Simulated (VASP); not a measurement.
Output of a VASP run:

**OUTCAR**
```
 ion  position               nearest neighbor table
   1  0.000  0.000  0.000-   2 2.53   2 2.53   2 2.53   2 2.53
   2  0.250  0.250  0.250-   1 2.53   1 2.53   1 2.53   1 2.53
  LATTYP: Found a face centered cubic cell.
 ALAT       =     5.8500000000
 Subroutine PRICEL returns:
 Original cell was already a primitive cell.
 Subroutine GETGRP returns: Found 24 space group operations
The static configuration has the point symmetry T_d .
The dynamic configuration has the point symmetry T_d .
 Subroutine INISYM returns: Found 24 space group operations
 Subroutine IBZKPT returns following result:
 Found     20 irreducible k-points:

 Following reciprocal coordinates:
            Coordinates               Weight
  0.000000  0.000000  0.000000      1.000000
  0.142857  0.000000  0.000000      8.000000
  0.285714  0.000000  0.000000      8.000000
  0.428571  0.000000  0.000000      8.000000
  0.142857  0.142857  0.000000      6.000000
  0.285714  0.142857  0.000000     24.000000
  0.428571  0.142857  0.000000     24.000000
 -0.428571  0.142857  0.000000     24.000000
 -0.285714  0.142857  0.000000     24.000000
 -0.142857  0.142857  0.000000     12.000000
  0.285714  0.285714  0.000000      6.000000
  0.428571  0.285714  0.000000     24.000000
 -0.428571  0.285714  0.000000     24.000000
 -0.285714  0.285714  0.000000     12.000000
  0.428571  0.428571  0.000000      6.000000
 -0.428571  0.428571  0.000000     12.000000
  0.428571  0.285714  0.142857     24.000000
 -0.428571  0.285714  0.142857     48.000000
 -0.428571  0.428571  0.142857     24.000000
 -0.285714  0.428571  0.142857     24.000000
   k-points           NKPTS =     20   k-points in BZ     NKDIM =     20   number of bands    NBANDS=     13
   number of dos      NEDOS =    301   number of ions     NIONS =      2
   total plane-waves  NPLWV =  21952
   dimension x,y,z NGX =    28 NGY =   28 NGZ =   28
   dimension x,y,z NGXF=    56 NGYF=   56 NGZF=   56
   ions per type =               1   1
   PREC   = accura    normal or accurate (medium, high low for compatibility)
   ISTART =      0    job   : 0-new  1-cont  2-samecut
   ICHARG =      2    charge: 1-file 2-atom 10-const
   ISPIN  =      1    spin polarized calculation?
   LNONCOLLINEAR =      F non collinear calculations
   LSORBIT =      F    spin-orbit coupling
   INIWAV =      1    electr: 0-lowe 1-rand  2-diag
   ENCUT  =  400.0 eV  29.40 Ry    5.42 a.u.   6.75  6.75  6.75*2*pi/ulx,y,z
   NELM   =    100;   NELMIN=  2; NELMDL= -5     # of ELM steps
   EDIFF  = 0.1E-05   stopping-criterion for ELM
   LREAL  =      F    real-space projection
   NLSPLINE    = F    spline interpolate recip. space projectors
   LMAXMIX     =    6 max onsite mixed and CHGCAR
   VOSKOWN=      0    Vosko Wilk Nusair interpolation
   EDIFFG = 0.1E-04   stopping-criterion for IOM
   NSW    =      0    number of steps for IOM
   NBLOCK =      1;   KBLOCK =      1    inner block; outer block
   IBRION =     -1    ionic relax: 0-MD 1-quasi-New 2-CG
   NFREE  =      0    steps in history (QN), initial steepest desc. (CG)
   ISIF   =      2    stress and relaxation
   ISYM   =      2    0-nonsym 1-usesym 2-fastsym
   TEIN   =    0.0    initial temperature
   TEBEG  =    0.0;   TEEND  =   0.0 temperature during run
   SMASS  =  -3.00    Nose mass-parameter (am)
   PSTRESS=    0.0 pullay stress
   NELECT =      18.0000    total number of electrons
   EFERMI =   0.00;   METHOD = LEGACY
   ISMEAR =     0;   SIGMA  =   0.05  broadening in eV -4-tet -1-fermi 0-gaus
   IALGO  =     38    algorithm
   LDIAG  =      T    sub-space diagonalisation (order eigenvalues)
   IMIX   =      4    mixing-type and parameters
     AMIX     =   0.40;   BMIX     =  1.00
     AMIX_MAG =   1.60;   BMIX_MAG =  1.00
     AMIN     =   0.10
   GGA     = PE    functional components
   VOSKOWN =     0    Vosko Wilk Nusair interpolation
   LHFCALC =     F    Hartree Fock is set to
   LHFONE  =     F    Hartree Fock one center treatment
...
```

**OSZICAR**
```
       N       E                     dE             d eps       ncg     rms          rms(c)
DAV:   1     0.993638329163E+02    0.99364E+02   -0.77982E+03   536   0.101E+03
DAV:   2    -0.100826780934E+01   -0.10037E+03   -0.95077E+02   610   0.264E+02
DAV:   3    -0.491992343399E+01   -0.39117E+01   -0.38980E+01   615   0.544E+01
DAV:   4    -0.494974461718E+01   -0.29821E-01   -0.29814E-01   590   0.488E+00
DAV:   5    -0.495018039207E+01   -0.43577E-03   -0.43577E-03   620   0.579E-01    0.111E+01
DAV:   6    -0.450872287222E+01    0.44146E+00   -0.92926E-01   785   0.151E+01    0.834E+00
DAV:   7    -0.450092555484E+01    0.77973E-02   -0.19964E-01   535   0.370E+00    0.368E+00
DAV:   8    -0.449890064149E+01    0.20249E-02   -0.23777E-02   570   0.231E+00    0.319E-01
DAV:   9    -0.449852740751E+01    0.37323E-03   -0.36312E-03   610   0.105E+00    0.116E-01
DAV:  10    -0.449852790121E+01   -0.49370E-06   -0.30250E-04   555   0.250E-01    0.666E-02
DAV:  11    -0.449853318733E+01   -0.52861E-05   -0.29396E-05   590   0.456E-02    0.700E-02
DAV:  12    -0.449853391336E+01   -0.72603E-06   -0.74550E-06   535   0.241E-02
   1 F= -.44985339E+01 E0= -.44984215E+01  d E =-.224872E-03
```

OUTCAR:
```
------------------------ aborting loop because EDIFF is reached ----------------------------------------
  FORCE on cell =-STRESS in cart. coord.  units (eV):
  Direction    XX          YY          ZZ          XY          YZ          ZX
  --------------------------------------------------------------------------------------
  Total        1.4804132      1.4804132      1.4804132     -0.0000000      0.0000000     -0.0000000
  in kB       47.3899149     47.3899149     47.3899149     -0.0000000      0.0000000     -0.0000000
  external PRESSURE =      47.3899149 kB  Pullay stress =       0.0000000 kB
  volume of cell :       50.05
      direct lattice vectors                 reciprocal lattice vectors
     0.000000000  2.925000000  2.925000000    -0.170940171  0.170940171  0.170940171
     2.925000000  0.000000000  2.925000000     0.170940171 -0.170940171  0.170940171
     2.925000000  2.925000000  0.000000000     0.170940171  0.170940171 -0.170940171
  FREE ENERGIE OF THE ION-ELECTRON SYSTEM (eV)
  ---------------------------------------------------
  free  energy   TOTEN  =        -4.4985339134 eV

  energy  without entropy=       -4.4983090412  energy(sigma->0) =       -4.49842148
```
(Selected blocks of OUTCAR.)

**POSCAR**
```
HgS
1
    0.0000000000     2.9250000000     2.9250000000
    2.9250000000     0.0000000000     2.9250000000
    2.9250000000     2.9250000000     0.0000000000
Hg S
1 1
Direct
  0.0000000000   0.0000000000   0.0000000000
  0.2500000000   0.2500000000   0.2500000000
```

Task: Reconstruct the remaining input files.

Result: Several could match; the one computed here: the input of the run itself, PBE GGA, plane waves, VASP's PBE PAW potentials (set 64).

**INCAR**
```
ALGO  =  Normal
LWAVE  =  .False.
LCHARG  =  .False.
EDIFF  =  1E-6   # SCF stop (eV)
LMAXMIX  =  6
ISIF  =  2   # forces and stress, cell fixed
ENCUT  =  400   # plane-wave cut-off (eV)
SIGMA  =  0.05   # width (eV)
NELM  =  100
LREAL  =  .False.
ISMEAR  =  0
GGA  =  PE   # PBE
PREC  =  Accurate
SYSTEM  =  HgS
LASPH  =  .True.   # aspherical one-centre terms
```

File KPOINTS:
```
K-points
0
G
 7 7 7
```

POTCAR, in this order: Hg S (PBE.64 set). Program: vasp_std.

The compound is HgS in the zinc blende structure, metacinnabar; cinnabar is the stable form. The cell was not relaxed at this level.
